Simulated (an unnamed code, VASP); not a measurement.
# Te2Pt: VASP beside the unnamed code, part 2 of 3

Wanted: the spread between two codes on one cell, functional and k mesh. The cell is taken from a series of runs on this material, whose earlier steps may have relaxed, scaled, displaced or heated it; both programs get it as it stands.

VASP 6.6.1 and the unnamed code.

So far: Set-up; the unnamed code: zone-centre phonons, LDA, pair 1.

**3. VASP: zone-centre phonons, LDA, pair 1**

Level of this step: LDA; plane waves and PAW (Pt, Te) (VASP).

The same cell, functional (in two slightly different forms) and mesh now go to VASP, with its own data sets.

Lines of VASP's logs that name or quote its potential files are left out.

INCAR

```
SYSTEM = Te2Pt
PREC = Accurate
ENCUT = 500
EDIFF = 1E-08
NELM = 120
ISMEAR = 0
SIGMA = 0.01
LREAL = .FALSE.
ALGO = Normal
GGA = PW92
NBANDS = 17
LASPH = .TRUE.
LORBIT = 11
LWAVE = .FALSE.
LCHARG = .FALSE.
ISIF = 2
IBRION = 8
GGA_COMPAT = .FALSE.
EFERMI = MIDGAP
NELMDL = -8
KPAR = 2
```

POSCAR

```
Te2Pt
1.0
    3.8981241965      0.0000000000      0.0000000000
   -1.9490620982      3.3758745813      0.0000000000
    0.0000000000      0.0000000000     30.4240000000
Pt Te
1 2
Direct
    0.0000000000      0.0000000000      0.3286878780
    0.3333333333      0.6666666667      0.3745554288
    0.6666666667      0.3333333333      0.2828203272
```

KPOINTS

```
Automatic mesh
0
Gamma
9 9 1
0 0 0
```

PAW data sets: Pt and Te (LDA family, release 64).

On the command line:

```bash
$ mpirun -np 2 vasp_std
```

Numbers of over 12 decimals in the logs are rounded to 6 here.

The log of the run:

```text
[banner, memory and clock lines left out]
running    2 mpi-ranks, on    1 nodes
 distrk:  each k-point on    1 cores,    2 groups
 distr:  one band on    1 cores,    1 groups

 POSCAR found type information on POSCAR PtTe
 POSCAR found :  2 types and       3 ions
|                                                                             |
|               ----> ADVICE to this user running VASP <----                  |
|                                                                             |
|     You enforced a specific xc type in the INCAR file but a different       |
|     [... a line on the potential file left out ...]
|     I HOPE YOU KNOW WHAT YOU ARE DOING!                                     |
|                                                                             |

 LDA part: xc-table for (Slater(with rela. corr.)+PW92), standard interpolation
 POSCAR, INCAR and KPOINTS ok, starting setup
 FFT: planning ... GRIDC
 FFT: planning ... GRID_SOFT
 FFT: planning ... GRID
 WAVECAR not read
 entering main loop
       N       E                     dE             d eps       ncg     rms          rms(c)
DAV:   1     0.163836299538E+03    0.16384E+03   -0.61268E+03   408   0.846E+02
DAV:   2     0.266484056864E+01   -0.16117E+03   -0.15267E+03   671   0.147E+02
DAV:   3    -0.161714296323E+02   -0.18836E+02   -0.18657E+02   508   0.630E+01
DAV:   4    -0.165320674268E+02   -0.36064E+00   -0.36014E+00   587   0.103E+01
DAV:   5    -0.165383242498E+02   -0.62568E-02   -0.62566E-02   640   0.131E+00
DAV:   6    -0.165384144385E+02   -0.90189E-04   -0.90188E-04   599   0.112E-01
DAV:   7    -0.165384187108E+02   -0.42724E-05   -0.42723E-05   682   0.201E-02
DAV:   8    -0.165384188485E+02   -0.13764E-06   -0.13760E-06   576   0.240E-03    0.131E+01
DAV:   9    -0.161095894222E+02    0.42883E+00   -0.24887E+00   416   0.137E+01    0.791E+00
DAV:  10    -0.160293558165E+02    0.80234E-01   -0.10220E+00   471   0.923E+00    0.297E+00
DAV:  11    -0.159510983551E+02    0.78257E-01   -0.15766E-01   504   0.389E+00    0.718E-01
DAV:  12    -0.159487455754E+02    0.23528E-02   -0.44408E-02   521   0.153E+00    0.314E-01
DAV:  13    -0.159487005345E+02    0.45041E-04   -0.18655E-03   518   0.317E-01    0.314E-01
DAV:  14    -0.159487942495E+02   -0.93715E-04   -0.14698E-04   501   0.736E-02    0.977E-02
[...]
DAV:  25    -0.159489626398E+02   -0.14994E-06   -0.62343E-09   473   0.630E-04    0.393E-04
DAV:  26    -0.159489627644E+02   -0.12464E-06   -0.12620E-09   458   0.272E-04    0.149E-04
DAV:  27    -0.159489630808E+02   -0.31638E-06   -0.30306E-09   401   0.272E-04    0.233E-04
DAV:  28    -0.159489631399E+02   -0.59119E-07   -0.19278E-10   440   0.752E-05    0.145E-04
DAV:  29    -0.159489632146E+02   -0.74715E-07    0.20548E-11   418   0.545E-05    0.532E-05
DAV:  30    -0.159489632316E+02   -0.16995E-07    0.30554E-10   453   0.545E-05    0.676E-05
DAV:  31    -0.159489632443E+02   -0.12731E-07    0.30872E-10   363   0.308E-05    0.473E-06
DAV:  32    -0.159489632490E+02   -0.46668E-08    0.32307E-10   409   0.160E-05
   1 F= -.15948963E+02 E0= -.15948963E+02  d E =0.000000E+00
 Linear response reoptimize wavefunctions to high precision
DAV:   1    -0.159489632509E+02   -0.19359E-08    0.33322E-10   382   0.816E-06
DAV:   2    -0.159489632509E+02    0.52751E-10    0.34974E-10   382   0.213E-06
 Linear response DOF=           4
 Linear response progress:
  Degree of freedom:   1/  4
       N       E                     dE             d eps       ncg     rms          rms(c)
RMM:   1    -0.255843257591E+00   -0.25584E+00   -0.24949E-01  1540   0.331E+00
RMM:   2    -0.250971142032E+00    0.48721E-02   -0.67177E-03  1295   0.487E-01    0.191E-01
RMM:   3    -0.250893498327E+00    0.77644E-04   -0.36198E-04  1309   0.120E-01    0.114E-01
RMM:   4    -0.251388457771E+00   -0.49496E-03   -0.59017E-04  1361   0.133E-01    0.189E-02
RMM:   5    -0.251337327972E+00    0.51130E-04   -0.39922E-05  1365   0.389E-02    0.809E-03
RMM:   6    -0.251340167247E+00   -0.28393E-05   -0.36434E-06  1428   0.106E-02    0.218E-03
RMM:   7    -0.251327945242E+00    0.12222E-04   -0.56252E-07  1468   0.375E-03    0.154E-03
RMM:   8    -0.251319502067E+00    0.84432E-05   -0.60064E-07  1463   0.179E-03    0.400E-04
RMM:   9    -0.251316697626E+00    0.28044E-05   -0.69001E-07  1506   0.711E-04    0.222E-04
RMM:  10    -0.251317290733E+00   -0.59311E-06   -0.18880E-07  1475   0.365E-04    0.543E-05
RMM:  11    -0.251317672982E+00   -0.38225E-06   -0.16797E-07  1551   0.107E-04    0.137E-05
RMM:  12    -0.251317816888E+00   -0.14391E-06    0.21595E-08  1510   0.277E-05    0.474E-06
RMM:  13    -0.251317828815E+00   -0.11927E-07   -0.24997E-08  1538   0.153E-05    0.313E-06
RMM:  14    -0.251317810977E+00    0.17838E-07   -0.25593E-09  1495   0.635E-06    0.152E-06
RMM:  15    -0.251317801981E+00    0.89964E-08   -0.23279E-09  1240   0.390E-06    0.462E-07
 first order change of Fermi-energy   0.83985E-03
 force on displaced ion       1 direction 1 : -14.672   0.000   0.000
 Linear response progress:
  Degree of freedom:   2/  4
       N       E                     dE             d eps       ncg     rms          rms(c)
RMM:   1    -0.289961834831E+00   -0.28996E+00   -0.25548E-01   767   0.332E+00
RMM:   2    -0.283873961805E+00    0.60879E-02   -0.71108E-03   629   0.521E-01    0.204E-01
RMM:   3    -0.283784501403E+00    0.89460E-04   -0.43708E-04   635   0.133E-01    0.113E-01
RMM:   4    -0.284174400052E+00   -0.38990E-03   -0.49888E-04   695   0.120E-01    0.242E-02
RMM:   5    -0.284234977638E+00   -0.60578E-04   -0.14692E-05   689   0.245E-02    0.136E-02
RMM:   6    -0.284224418477E+00    0.10559E-04   -0.10964E-05   682   0.163E-02    0.436E-03
RMM:   7    -0.284214141776E+00    0.10277E-04   -0.11414E-06   718   0.528E-03    0.172E-03
RMM:   8    -0.284200985424E+00    0.13156E-04   -0.84444E-08   725   0.180E-03    0.446E-04
RMM:   9    -0.284199364612E+00    0.16208E-05   -0.17805E-08   734   0.413E-04    0.215E-04
RMM:  10    -0.284200450274E+00   -0.10857E-05   -0.14151E-08   739   0.230E-04    0.110E-04
RMM:  11    -0.284200690194E+00   -0.23992E-06   -0.40223E-08   719   0.341E-04    0.143E-04
RMM:  12    -0.284200568271E+00    0.12192E-06   -0.29376E-08   754   0.127E-04    0.106E-04
RMM:  13    -0.284200402627E+00    0.16564E-06   -0.47701E-08   751   0.176E-04    0.295E-05
RMM:  14    -0.284200476491E+00   -0.73864E-07   -0.88238E-08   768   0.571E-05    0.175E-05
RMM:  15    -0.284200460293E+00    0.16198E-07   -0.17519E-07   796   0.853E-05    0.153E-05
RMM:  16    -0.284200502908E+00   -0.42615E-07   -0.89767E-08   785   0.455E-05    0.627E-06
RMM:  17    -0.284200501143E+00    0.17649E-08    0.28980E-08   793   0.330E-05    0.517E-06
 first order change of Fermi-energy   0.18428E-02
 force on displaced ion       1 direction 3 :  -0.000  -0.000 -14.355
 Linear response progress:
  Degree of freedom:   3/  4
       N       E                     dE             d eps       ncg     rms          rms(c)
RMM:   1    -0.426773058809E-01   -0.42677E-01    0.33772E-02  3451   0.109E+00
RMM:   2    -0.421930116305E-01    0.48429E-03   -0.20383E-03  2304   0.236E-01    0.903E-02
RMM:   3    -0.421462672980E-01    0.46744E-04   -0.11976E-04  2303   0.616E-02    0.572E-02
RMM:   4    -0.420823038147E-01    0.63963E-04   -0.25755E-05  2397   0.293E-02    0.836E-03
RMM:   5    -0.420726186256E-01    0.96852E-05   -0.12518E-06  2485   0.717E-03    0.383E-03
RMM:   6    -0.420671558207E-01    0.54628E-05   -0.75256E-07  2476   0.259E-03    0.133E-03
RMM:   7    -0.420664382506E-01    0.71757E-06    0.14356E-07  2513   0.688E-04    0.546E-04
RMM:   8    -0.420661756073E-01    0.26264E-06    0.63474E-08  2538   0.260E-04    0.999E-05
RMM:   9    -0.420661685055E-01    0.71018E-08    0.10459E-08  2535   0.903E-05    0.362E-05
 first order change of Fermi-energy   0.40345E+00
 force on displaced ion       2 direction 1 :  -7.953  -0.001   0.001
 Linear response progress:
  Degree of freedom:   4/  4
       N       E                     dE             d eps       ncg     rms          rms(c)
RMM:   1    -0.782713498044E-01   -0.78271E-01    0.31332E-02   936   0.108E+00
RMM:   2    -0.772822289682E-01    0.98912E-03   -0.18353E-03   671   0.235E-01    0.158E-01
RMM:   3    -0.771140500973E-01    0.16818E-03   -0.15825E-04   699   0.660E-02    0.107E-01
RMM:   4    -0.769889199349E-01    0.12513E-03   -0.11194E-04   736   0.487E-02    0.223E-02
RMM:   5    -0.769827600541E-01    0.61599E-05   -0.17760E-05   718   0.189E-02    0.119E-02
RMM:   6    -0.769910070604E-01   -0.82470E-05   -0.34252E-06   723   0.819E-03    0.613E-03
RMM:   7    -0.769942304143E-01   -0.32234E-05   -0.68872E-07   732   0.305E-03    0.212E-03
RMM:   8    -0.769946976131E-01   -0.46720E-06    0.43813E-08   729   0.197E-03    0.137E-03
RMM:   9    -0.769968057798E-01   -0.21082E-05    0.13920E-08   724   0.668E-04    0.554E-04
RMM:  10    -0.769987670776E-01   -0.19613E-05   -0.32214E-08   732   0.399E-04    0.325E-04
RMM:  11    -0.770017200755E-01   -0.29530E-05   -0.46537E-08   739   0.557E-04    0.322E-04
RMM:  12    -0.770022499967E-01   -0.52992E-06   -0.14297E-08   772   0.252E-04    0.111E-04
RMM:  13    -0.770030188321E-01   -0.76884E-06    0.10994E-07   756   0.181E-04    0.496E-05
RMM:  14    -0.770030918642E-01   -0.73032E-07   -0.20732E-07   765   0.691E-05    0.401E-05
RMM:  15    -0.770031503031E-01   -0.58439E-07   -0.17263E-07   802   0.136E-04    0.663E-05
RMM:  16    -0.770031756179E-01   -0.25315E-07   -0.19303E-07   772   0.332E-05    0.361E-05
RMM:  17    -0.770032175666E-01   -0.41949E-07   -0.92844E-08   803   0.473E-05    0.936E-06
RMM:  18    -0.770032234108E-01   -0.58443E-08   -0.47704E-08   747   0.201E-05    0.946E-06
 first order change of Fermi-energy  -0.16917E-01
 force on displaced ion       2 direction 3 :  -0.000  -0.000  -9.674
 Linear response finished
```

OUTCAR, selected parts (step 3):

```text
ion  position               nearest neighbor table
   1  0.000  0.000  0.329-   3 2.65   2 2.65   3 2.65   2 2.65   3 2.65   2 2.65
   2  0.333  0.667  0.375-   1 2.65   1 2.65   1 2.65   3 3.59   3 3.59   3 3.59
   3  0.667  0.333  0.283-   1 2.65   1 2.65   1 2.65   2 3.59   2 3.59   2 3.59

  LATTYP: Found a hexagonal cell.
 ALAT       =     3.8981241965
 C/A-ratio  =     7.8047795469

 Subroutine GETGRP returns: Found 12 space group operations
 (whereof  6 operations were pure point group operations)

The static configuration has the point symmetry C_3v.
 The point group associated with its full space group is D_3d.

 Found     12 irreducible k-points:

   k-points           NKPTS =     12   k-points in BZ     NKDIM =     12   number of bands    NBANDS=     17

   dimension x,y,z NGX =    28 NGY =   28 NGZ =  224
   dimension x,y,z NGXF=    56 NGYF=   56 NGZF=  448

   ENCUT  =  500.0 eV  36.75 Ry    6.06 a.u.   7.11  7.11 55.47*2*pi/ulx,y,z

   NELECT =      22.0000    total number of electrons

 k-points in reciprocal lattice and weights: Automatic mesh
   0.00000000  0.00000000  0.00000000       0.012
   0.11111111  0.00000000  0.00000000       0.074
   0.22222222 -0.00000000  0.00000000       0.074
   0.33333333  0.00000000  0.00000000       0.074
   0.44444444 -0.00000000  0.00000000       0.074
   0.11111111  0.11111111  0.00000000       0.074
   0.22222222  0.11111111  0.00000000       0.148
   0.33333333  0.11111111  0.00000000       0.148
   0.44444444  0.11111111  0.00000000       0.074
   0.22222222  0.22222222  0.00000000       0.074
   0.33333333  0.22222222  0.00000000       0.148
   0.33333333  0.33333333  0.00000000       0.025

 average (electrostatic) potential at core
       1 -77.1913       2 -97.8655       3 -97.8655

  Total        0.8443434      0.8443434      0.0652008      0.0000000     -0.0000000      0.0000000
  in kB        3.3788692      3.3788692      0.2609187      0.0000000     -0.0000000      0.0000000
  external PRESSURE =       2.3395524 kB  Pullay stress =       0.0000000 kB

  energy-cutoff  :      500.00
  volume of cell :      400.37
      direct lattice vectors                 reciprocal lattice vectors
     3.898124196  0.000000000  0.000000000     0.256533643  0.148109768  0.000000000
    -1.949062098  3.375874581  0.000000000     0.000000000  0.296219535  0.000000000
     0.000000000  0.000000000 30.424000000     0.000000000  0.000000000  0.032868788

 POSITION                                       TOTAL-FORCE (eV/Angst)
 -----------------------------------------------------------------------------------
      0.00000      0.00000     10.00000        -0.000000      0.000000      0.000000
     -0.00000      2.25058     11.39547        -0.000000     -0.000000      0.028456
      1.94906      1.12529      8.60453         0.000000      0.000000     -0.028456
 -----------------------------------------------------------------------------------
    total drift:                                0.000000      0.000000     -0.000008

 Eigenvectors and eigenvalues of the dynamical matrix
 ----------------------------------------------------

   1 f  =    5.694478 THz    35.779462 2PiTHz  189.947350 cm-1    23.550459 meV
             X         Y         Z           dx          dy          dz
      0.000000  0.000000 10.000000     0.399952    0.637882    0.000000
     -0.000000  2.250583 11.395474    -0.247214   -0.394281   -0.000000
      1.949062  1.125292  8.604526    -0.247214   -0.394281   -0.000000

   2 f  =    5.694478 THz    35.779462 2PiTHz  189.947350 cm-1    23.550459 meV
             X         Y         Z           dx          dy          dz
      0.000000  0.000000 10.000000     0.637882   -0.399952   -0.000000
     -0.000000  2.250583 11.395474    -0.394281    0.247214    0.000000
      1.949062  1.125292  8.604526    -0.394281    0.247214   -0.000000

   3 f  =    5.632476 THz    35.389893 2PiTHz  187.879190 cm-1    23.294040 meV
             X         Y         Z           dx          dy          dz
      0.000000  0.000000 10.000000     0.000000    0.000000   -0.752920
     -0.000000  2.250583 11.395474     0.000000    0.000000    0.465355
      1.949062  1.125292  8.604526    -0.000000   -0.000000    0.465355

   4 f  =    4.829006 THz    30.341539 2PiTHz  161.078299 cm-1    19.971155 meV
             X         Y         Z           dx          dy          dz
      0.000000  0.000000 10.000000     0.000000    0.000000    0.000000
     -0.000000  2.250583 11.395474     0.000000    0.000000    0.707107
      1.949062  1.125292  8.604526    -0.000000   -0.000000   -0.707107

   5 f  =    4.052077 THz    25.459950 2PiTHz  135.162737 cm-1    16.758036 meV
             X         Y         Z           dx          dy          dz
      0.000000  0.000000 10.000000     0.000000    0.000000    0.000000
     -0.000000  2.250583 11.395474     0.375620    0.599091   -0.000000
      1.949062  1.125292  8.604526    -0.375620   -0.599091   -0.000000

   6 f  =    4.052077 THz    25.459950 2PiTHz  135.162737 cm-1    16.758036 meV
             X         Y         Z           dx          dy          dz
      0.000000  0.000000 10.000000    -0.000000    0.000000    0.000000
     -0.000000  2.250583 11.395474    -0.599091    0.375620   -0.000000
      1.949062  1.125292  8.604526     0.599091   -0.375620    0.000000

   7 f/i=    0.000558 THz     0.003505 2PiTHz    0.018608 cm-1     0.002307 meV
             X         Y         Z           dx          dy          dz
      0.000000  0.000000 10.000000     0.333788   -0.567212    0.000000
     -0.000000  2.250583 11.395474     0.270008   -0.458829    0.000000
      1.949062  1.125292  8.604526     0.270008   -0.458829    0.000000

   8 f/i=    0.000558 THz     0.003505 2PiTHz    0.018608 cm-1     0.002307 meV
             X         Y         Z           dx          dy          dz
      0.000000  0.000000 10.000000    -0.567212   -0.333788    0.000000
     -0.000000  2.250583 11.395474    -0.458829   -0.270008    0.000000
      1.949062  1.125292  8.604526    -0.458829   -0.270008    0.000000

   9 f/i=    0.000742 THz     0.004660 2PiTHz    0.024740 cm-1     0.003067 meV
             X         Y         Z           dx          dy          dz
      0.000000  0.000000 10.000000    -0.000000   -0.000000   -0.658112
     -0.000000  2.250583 11.395474    -0.000000   -0.000000   -0.532395
      1.949062  1.125292  8.604526    -0.000000   -0.000000   -0.532395

 ELASTIC MODULI CONTR FROM IONIC RELAXATION (kBar)
 Direction    XX          YY          ZZ          XY          YZ          ZX
 --------------------------------------------------------------------------------
 XX        -154.4254    -78.0408   -148.3365     -0.0000     71.8861      0.0000
 YY         -78.0408   -154.4254   -148.3365     -0.0000    -71.8861     -0.0000
 ZZ        -148.3365   -148.3365   -189.3068     -0.0000      0.0000     -0.0000
 XY          -0.0000     -0.0000     -0.0000    -38.1923     -0.0000     66.6977
 YZ          71.8861    -71.8861      0.0000     -0.0000   -135.3050     -0.0000
 ZX           0.0000     -0.0000     -0.0000     66.6977     -0.0000   -116.4787
 --------------------------------------------------------------------------------
```

**4. Differences**

Known differences besides the potentials themselves: fixed occupations in the unnamed code, narrow Gaussian smearing in VASP; the unnamed code cuts the interaction across the vacuum, VASP repeats the sheet without a dipole correction; the data sets hold 50 valence electrons in the unnamed code (on its PAW soft_1 files) and 22 in VASP; the cutoff is 420 eV in the unnamed code and 500 eV in VASP; VASP's log shows a relativistic correction to its local exchange, the unnamed code's none. Total energies have different zeros and are not compared.

Both answers:

| quantity | unnamed code | VASP | difference |
| --- | --- | --- | --- |
| optical mode 1 to 2 (cm⁻¹) | 135.1 | 135.2 | -0.08 % |
| optical mode 3 (cm⁻¹) | 160.5 | 161.1 | -0.36 % |
| optical mode 4 (cm⁻¹) | 187.5 | 187.9 | -0.19 % |
| optical mode 5 to 6 (cm⁻¹) | 189.9 | 189.9 | -0.01 % |

Modes are paired by rising frequency, not by their patterns, so a pair may set unlike modes beside each other; they are those without the splitting of longitudinal modes. Where the cell holds vacuum, a pressure given here is an average over it and none of the material.

(Continued in part 3 of 3.)

[Lines on the potential files, build, host, timing and source positions are cut from VASP's logs without a mark.]

[Logs are printed without paths, hosts, clocks, repeated set-up lines and the standing remarks that a program may print on its own settings, such as how far it seeks lower states.]

[Hosts, paths, dates, database ids (printed as entryN), source tags and the programs' standing remarks are cut or masked in the printed files.]

[VASP runs that did not converge can be left out without a line of their own.]
